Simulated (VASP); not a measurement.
Consider the following.

```xyz
6
Lattice="3.3260 0.0000 0.0000 -1.6630 2.8804 0.0000 0.0000 0.0000 13.8969" Properties=species:S:1:pos:R:3 pbc="T T T"
Mo     0.0119    -0.0232     3.4324
Mo     0.0059    -0.0092    10.3924
Se    -0.0262     1.9633     5.1006
Se     1.6747     0.9991     8.8522
Se     1.6574     0.9472    12.1095
Se     0.0023     1.8837     1.8035
```

Method: HSE06 screened hybrid, VASP's PBE PAW potentials (set 64) (plane waves; VASP). Settings: 300 eV cut-off, 5×5×1 Γ-centred mesh, Gaussian smearing of 0.010 eV, potentials Mo_sv Se.

At this cut-off the stress carries a Pulay error, which pulls relaxed volumes low.

Question: Give the stress tensor in GPa (positive for a compressed cell).

Answer: 
```
-2.80  -0.16   0.78
-0.16  -2.46  -0.21
 0.78  -0.21   0.34
```
The pressure is its mean diagonal, -1.64 GPa.

The structure comes from a computed database's MoSe2 entry; how it stands against other phases isn't given here. The cell was not relaxed at this level, atoms are displaced from their ideal sites. The k-mesh is coarse (spacing up to 0.45 per Å, 2π included), so the numbers may not be converged in it.
